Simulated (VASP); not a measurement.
These are PBE GGA, VASP's PBE PAW potentials (set 64) (plane waves; VASP) values and carry that method's errors.

VASP ran on this input.

KPOINTS:
```
Automatic mesh
0
Gamma
8 8 8
0 0 0
```

INCAR:
```
SYSTEM=Yb
PREC=Accurate; ENCUT=480; LREAL=.FALSE.
LASPH=.TRUE.
EDIFF=1E-7; NELM=100; ALGO=Normal
LMAXMIX=6
ISMEAR=0; SIGMA=0.05
GGA=PE
ISIF=2
LWAVE=.FALSE.; LCHARG=.FALSE.
```

File POSCAR:
```
Yb
1
   -0.0135573663     2.7114732638     2.7114732638
    2.6979158975     0.0000000000     2.6979158975
    2.7114732638     2.7114732638    -0.0135573663
Yb
1
Direct
  0.0000000000   0.0000000000   0.0000000000
```

POTCAR, in this order: Yb_2 (PBE.64 set). Program: vasp_std.

The 4f electrons are frozen in the core of the lanthanide potential, so the 4f levels are missing from the bands. In divalent Yb this shell is full and carries no moment.

Task: What does the run give for the energy per atom (σ→0), band gap (on the k-mesh)?

Result: 
| Property | Result |
|---|---|
| energy per atom (σ→0) | -1.474 eV/atom |
| band gap (on the k-mesh) | none (metal, semimetal or under 0.01 eV) |

**OSZICAR**
```
...
DAV:   5    -0.146139850342E+01   -0.14071E-06   -0.14076E-06  2128   0.611E-03    0.773E+00
DAV:   6    -0.146985792270E+01   -0.84594E-02   -0.11142E-03  1984   0.313E-01    0.464E+00
DAV:   7    -0.147467332080E+01   -0.48154E-02   -0.23960E-03  1976   0.485E-01    0.514E-02
DAV:   8    -0.147467943369E+01   -0.61129E-05   -0.54421E-05  1680   0.731E-02    0.156E-02
DAV:   9    -0.147468141591E+01   -0.19822E-05   -0.59461E-06  2120   0.248E-02    0.343E-03
DAV:  10    -0.147468047324E+01    0.94267E-06   -0.23138E-06  1584   0.121E-02    0.264E-03
DAV:  11    -0.147468053649E+01   -0.63250E-07   -0.84907E-08  1608   0.261E-03
   1 F= -.14746805E+01 E0= -.14741581E+01  d E =-.104487E-02
```

The compound is Yb in the fcc structure. This cell was strained or had an atom moved on purpose.
